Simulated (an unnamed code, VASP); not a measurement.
# Cross-check of SbBr (honeycomb Sb sheet capped with Br on both sides) between VASP and the unnamed code, part 2 of 2

One calculation is typed for both programs; each brings its own data sets. How far apart do they land? Of the first pair: The structure shown is the end of the unnamed-code relaxation below.

VASP 6.6.1 and the unnamed code.

So far: The structure; the unnamed code: relaxation, PBE; VASP: single point, PBE, cell relaxed in part, pair 1.

## (3) VASP: single point, PBE, cell relaxed in part, pair 1 (continued)

Level of this step: VASP Kohn-Sham DFT of a periodic cell, PBE, VASP PAW PBE potentials, recommended; plane waves and PAW (Sb, Br) (VASP).

Numbers of over 12 decimals in the logs are rounded to 6 here.

OUTCAR, selected parts (step 3):

```text
 ion  position               nearest neighbor table
   1  0.333  0.667  0.498-   3 2.57   2 3.03   2 3.03   2 3.03
   2  0.667  0.333  0.502-   4 2.57   1 3.03   1 3.03   1 3.03
   3  0.333  0.667  0.638-   1 2.57
   4  0.667  0.333  0.362-   2 2.57

----------------------------------------------------------------------------------------

  volume of cell :     436.8771

  direct lattice vectors                    reciprocal lattice vectors
     5.246058136  0.000000000  0.000000000     0.190619313  0.110054112  0.000000000
    -2.623029068  4.543219616  0.000000000     0.000000000  0.220108224  0.000000000
     0.000000000  0.000000000 18.330000000     0.000000000  0.000000000  0.054555374

 Following reciprocal coordinates:
            Coordinates               Weight
  0.000000  0.000000  0.000000      1.000000
  0.200000  0.000000  0.000000      6.000000
  0.400000  0.000000  0.000000      6.000000
  0.200000  0.200000  0.000000      6.000000
  0.400000  0.200000  0.000000      6.000000
   k-points           NKPTS =      5   k-points in BZ     NKDIM =      5   number of bands    NBANDS=     20
   number of dos      NEDOS =    301   number of ions     NIONS =      4
   total plane-waves  NPLWV = 224000
   dimension x,y,z NGX =    40 NGY =   40 NGZ =  140
   dimension x,y,z NGXF=    80 NGYF=   80 NGZF=  280
   ions per type =               2   2
   NGX,Y,Z   is equivalent  to a cutoff of  12.68, 12.68, 12.70 a.u.
   NGXF,Y,Z  is equivalent  to a cutoff of  25.35, 25.35, 25.39 a.u.
 SYSTEM =  SbBr
   PREC   = accura    normal or accurate (medium, high low for compatibility)
   ISTART =      0    job   : 0-new  1-cont  2-samecut
   ICHARG =      2    charge: 1-file 2-atom 10-const
   ISPIN  =      1    spin polarized calculation?
   LNONCOLLINEAR =      F non collinear calculations
   LSORBIT =      F    spin-orbit coupling
   LASPH  =      T    aspherical Exc in radial PAW
   ENCUT  =  520.0 eV  38.22 Ry    6.18 a.u.   9.75  9.75 34.08*2*pi/ulx,y,z
   NELM   =     80;   NELMIN=  2; NELMDL= -5     # of ELM steps
   EDIFF  = 0.1E-05   stopping-criterion for ELM
   LREAL  =      F    real-space projection
   EDIFFG = 0.1E-04   stopping-criterion for IOM
   NSW    =      0    number of steps for IOM
   IBRION =     -1    ionic relax: 0-MD 1-quasi-New 2-CG
   NFREE  =      0    steps in history (QN), initial steepest desc. (CG)
   ISIF   =      2    stress and relaxation
   ISYM   =      2    0-nonsym 1-usesym 2-fastsym
   POTIM  = 0.5000    time-step for ionic-motion
   TEBEG  =    0.0;   TEEND  =   0.0 temperature during run
   PSTRESS=    0.0 pullay stress
   NELECT =      24.0000    total number of electrons
   NUPDOWN=      -1.0000    fix difference up-down
   EMIN   =  10.00;   EMAX   =-10.00  energy-range for DOS
   EFERMI =   0.00;   METHOD = LEGACY
   ISMEAR =    -1;   SIGMA  =   0.05  broadening in eV -4-tet -1-fermi 0-gaus
   EFERMI_NEDOS =   21; number of points for ismear=-14 and -15
   IALGO  =     38    algorithm
   IMIX   =      4    mixing-type and parameters
     AMIX     =   0.40;   BMIX     =  1.00
     AMIX_MAG =   1.60;   BMIX_MAG =  1.00
  volume/ion in A,a.u.               =     109.22       737.05
  Fermi-wavevector in a.u.,A,eV,Ry     =   0.622337  1.176046  5.269578  0.387303
  Thomas-Fermi vector in A             =   1.682157
   LORBIT       =      0    0 simple, 1 ext, 2 COOP (PROOUT), +10 PAW based schemes
   GGA     = PE    functional components
   LHFCALC =     F    Hartree Fock is set to
   AEXX    =    0.0000 exact exchange contribution
   IVDW    =     0    specifies the selected vdW correction
   LEPSILON=     F    determine dielectric tensor
   LRPA    =     F    only Hartree local field effects (RPA)
[...]
NGX is ok and might be reduce to    40
   NGX = 19   NGY = 19   NGZ = 69

 number of electron      23.9999998 magnetization

 Free energy of the ion-electron system (eV)
  ---------------------------------------------------
  PAW double counting   =      1341.51860385    -1221.54703889
  entropy T*S    EENTRO =        -0.00000024
  ext. energy  EPLUGINS =         0.00000000
  ---------------------------------------------------
  free energy    TOTEN  =       -12.75571780 eV

  energy without entropy =      -12.75571756  energy(sigma->0) =      -12.75571768

 E-fermi :  -2.2301

 val. band max:       -2.9812441029   @ k =   0.4000   0.2000   0.0000
 cond. band min:      -1.4505184825   @ k =   0.2000   0.2000   0.0000
 fundamental gap:      1.5307256204
 Fermi energy:        -2.2300904891

 k-point     1 :       0.0000    0.0000    0.0000
  band No.  band energies     occupation
      1     -17.6423      2.00000
      2     -17.5152      2.00000
      3     -13.2685      2.00000
      4      -9.5511      2.00000
      5      -6.5953      2.00000
      6      -6.0138      2.00000
      7      -6.0138      2.00000
      8      -5.9065      2.00000
      9      -5.0613      2.00000
     10      -5.0613      2.00000
     11      -4.0137      2.00000
     12      -4.0137      2.00000
     13      -1.4073      0.00000
     14      -1.4073      0.00000
     15      -1.2572      0.00000
     16      -0.0663      0.00000
     17       1.7570      0.00000
     18       2.4365      0.00000
     19       2.5231      0.00000
     20       3.3277      0.00000

 k-point     2 :       0.2000    0.0000    0.0000
  band No.  band energies     occupation
      1     -17.6218      2.00000
      2     -17.5169      2.00000
      3     -13.0812      2.00000
      4     -10.1505      2.00000
      5      -6.7895      2.00000
      6      -6.2064      2.00000
      7      -6.0459      2.00000
      8      -5.4513      2.00000
      9      -5.0681      2.00000
     10      -5.0644      2.00000
     11      -4.0918      2.00000
     12      -3.9448      2.00000
     13      -1.4189      0.00000
     14      -1.0081      0.00000
     15      -0.7219      0.00000
     16      -0.0823      0.00000
     17       2.0429      0.00000
     18       2.6590      0.00000
     19       3.0696      0.00000
     20       3.6103      0.00000

 k-point     3 :       0.4000    0.0000    0.0000
  band No.  band energies     occupation
      1     -17.5815      2.00000
      2     -17.5268      2.00000
      3     -12.5913      2.00000
      4     -11.1636      2.00000
      5      -6.7540      2.00000
      6      -6.4662      2.00000
      7      -6.2927      2.00000
      8      -5.2295      2.00000
      9      -5.0947      2.00000
     10      -5.0850      2.00000
     11      -4.1806      2.00000
     12      -3.7967      2.00000
     13      -0.9299      0.00000
     14      -0.5963      0.00000
     15       0.0882      0.00000
     16       0.6793      0.00000
     17       2.6434      0.00000
     18       3.1590      0.00000
     19       3.4008      0.00000
     20       3.6690      0.00000

------------------------ aborting loop because EDIFF is reached ----------------------------------------

  FORCE on cell =-STRESS in cart. coord.  units (eV):
  Direction    XX          YY          ZZ          XY          YZ          ZX
  --------------------------------------------------------------------------------------
  augment   -47.87620   -47.87622   -43.77102    -0.00001    -0.00000     0.00000
  -------------------------------------------------------------------------------------
  Total       -0.0323305     -0.0323305      0.0221109     -0.0000000      0.0000000     -0.0000000
  in kB       -0.1185671     -0.1185671      0.0810883     -0.0000000      0.0000000     -0.0000000
  external PRESSURE =      -0.0520153 kB  Pullay stress =       0.0000000 kB

 VOLUME and BASIS-vectors are now :
 -----------------------------------------------------------------------------
  energy-cutoff  :      520.00
  volume of cell :      436.88
      direct lattice vectors                 reciprocal lattice vectors
     5.246058136  0.000000000  0.000000000     0.190619313  0.110054112  0.000000000
    -2.623029068  4.543219616  0.000000000     0.000000000  0.220108224  0.000000000
     0.000000000  0.000000000 18.330000000     0.000000000  0.000000000  0.054555374

 POSITION                                       TOTAL-FORCE (eV/Angst)
 -----------------------------------------------------------------------------------
     -0.00000      3.02881      9.12409         0.000000      0.000000     -0.017217
      2.62303      1.51441      9.20591         0.000000     -0.000000      0.017217
     -0.00000      3.02881     11.69072        -0.000000      0.000000      0.004853
      2.62303      1.51441      6.63928         0.000000     -0.000000     -0.004853
 -----------------------------------------------------------------------------------
    total drift:                                0.000000     -0.000000     -0.000000

  FREE ENERGIE OF THE ION-ELECTRON SYSTEM (eV)
  ---------------------------------------------------
  free  energy   TOTEN  =       -12.7557178018 eV

  energy  without entropy=      -12.7557175649  energy(sigma->0) =      -12.75571768

[... 2 further parts left out ...]
```

## (4) Differences

Known differences besides the potentials themselves: the data sets hold 44 valence electrons in the unnamed code (on its PAW soft_1 files) and 24 in VASP; the cutoff is 420 eV in the unnamed code and 520 eV in VASP; the unnamed code's pressure holds a Pulay correction, VASP's none. Total energies have different zeros and are not compared.

The two programs side by side:

```tsv
quantity	unnamed code	VASP	difference
pressure (GPa)	-0.01	-0.01	-0.01
gap on the k mesh (eV)	1.532	1.531	+0.001
```

The largest component of a force difference here is 17 meV/Å. A gap on the mesh is an upper bound, since the band edges may lie between its points. Where the cell holds vacuum, a pressure given here is an average over it and none of the material.

## (5) the unnamed code: relaxation, PBE

The two programs are compared at the cell with which this relaxation starts, whose forces are those of its first step.

The structure compared here is the start of the unnamed-code relaxation; VASP solves that cell, so the two are compared at the walk's first step.

This is the run of step 2 again, met here at its other cell.

## (6) VASP: single point, PBE, start cell, pair 2

The same cell, functional, mesh and smearing now go to VASP, with its own data sets.

Contents of INCAR:

```
SYSTEM = SbBr
PREC = Accurate
ENCUT = 520
EDIFF = 1E-6
ISMEAR = -1
SIGMA = 0.05
LREAL = .False.
LASPH = .True.
NELM = 60
ALGO = Normal
ISIF = 2
LWAVE = .False.
LCHARG = .True.
GGA = PE
LELF = .True.
LVHAR = .True.
NBANDS = 20
```

Contents of POSCAR:

```
SbBr
1.0
    5.2513609491      0.0000000000      0.0000000000
   -2.6256804745      4.5478119863      0.0000000000
    0.0000000000      0.0000000000     18.3300000000
Sb Br
2 2
Direct
    0.3333333333      0.6666666667      0.4973565303
    0.6666666667      0.3333333333      0.5026434697
    0.3333333333      0.6666666667      0.6376732184
    0.6666666667      0.3333333333      0.3623267816
```

Contents of KPOINTS:

```
Automatic mesh
0
Gamma
  5 5 1
  0 0 0
```

The projector-augmented-wave data sets are Sb and Br (PBE family, release 64).

The run is started by

```
mpirun -np 1 vasp_std > vasp.out
```

What it wrote:

```text
[... set-up lines as in an earlier step ...]
 entering main loop
N       E                     dE             d eps       ncg     rms          rms(c)
DAV:   1     0.174617592766E+03    0.17462E+03   -0.69883E+03   200   0.823E+02
DAV:   2     0.165980524346E+02   -0.15802E+03   -0.15319E+03   312   0.148E+02
DAV:   3    -0.122906902354E+02   -0.28889E+02   -0.28628E+02   248   0.694E+01
DAV:   4    -0.131448252947E+02   -0.85414E+00   -0.85291E+00   248   0.153E+01
[...]
DAV:  18    -0.127553801652E+02   -0.48967E-05   -0.12405E-07   232   0.141E-03    0.197E-04
DAV:  19    -0.127553825423E+02   -0.23771E-05   -0.66355E-08   180   0.916E-04    0.545E-04
DAV:  20    -0.127553826839E+02   -0.14161E-06   -0.41640E-09   152   0.372E-04
   1 F= -.12755383E+02 E0= -.12755383E+02  d E =-.236096E-06
```

OUTCAR, selected parts (step 6):

```text
 POSITION                                       TOTAL-FORCE (eV/Angst)
 -----------------------------------------------------------------------------------
     -0.00000      3.03187      9.11655        -0.000000      0.000000      0.046615
      2.62568      1.51594      9.21345        -0.000000      0.000000     -0.046615
     -0.00000      3.03187     11.68855         0.000000      0.000000     -0.029458
      2.62568      1.51594      6.64145         0.000000     -0.000000      0.029458
 -----------------------------------------------------------------------------------
    total drift:                                0.000000      0.000000      0.000000

  FREE ENERGIE OF THE ION-ELECTRON SYSTEM (eV)
  ---------------------------------------------------
  free  energy   TOTEN  =       -12.7553826839 eV

  energy  without entropy=      -12.7553824478  energy(sigma->0) =      -12.75538257

[... 1 further part left out ...]
[key lines of the parts left out:]
E-fermi :  -2.2614
```

## (7) Comparison

What differs besides the data sets and the points named for the pairs above, as far as they apply: the data sets hold 44 valence electrons in the unnamed code (on its PAW soft_1 files) and 24 in VASP. Total energies have different zeros and are not compared.

Forces (eV/Å; atoms numbered as in POSCAR):

```tsv
atom	unnamed code x, y, z	VASP x, y, z
Sb1	0.000, 0.000, 0.063	0.000, 0.000, 0.047
Sb2	0.000, 0.000, -0.063	0.000, 0.000, -0.047
Br3	0.000, 0.000, -0.036	0.000, 0.000, -0.029
Br4	0.000, 0.000, 0.036	0.000, 0.000, 0.029
```

The forces differ by 7.1 meV/Å r.m.s., which is 31.5 % of the r.m.s. force of 0.023 eV/Å (both taken over all components). Where the cell holds vacuum, a pressure given here is an average over it and none of the material.

## (8) Summary of results

| Quantity | Value |
| --- | --- |
| difference in gap on the k mesh (single point, PBE, cell relaxed in part, pair 1) | 0.0011 eV |
| r.m.s. force difference (single point, PBE, cell relaxed in part, pair 1) | 7.8 meV/Å |
| r.m.s. force difference (single point, PBE, start cell, pair 2) | 7.1 meV/Å |

The r.m.s. force difference is 7.8 meV/Å (single point, PBE, cell relaxed in part, pair 1), within the 12 meV/Å picked in this series as the mark of a large difference. The data sets hold unlike numbers of valence electrons (44 in the unnamed code and 24 in VASP), so part of the differences may come from the potentials. Such differences can come from data sets, numerical settings and the points named under the comparisons, not from the functional's error against experiment.

[Lines on the potential files, build, host, timing and source positions are cut from VASP's logs without a mark.]

[Logs are printed without paths, hosts, clocks, repeated set-up lines and the standing remarks that a program may print on its own settings, such as how far it seeks lower states.]

[Hosts, paths, dates, database ids (printed as entryN), source tags and the programs' standing remarks are cut or masked in the printed files.]

[VASP runs that did not converge can be left out without a line of their own.]
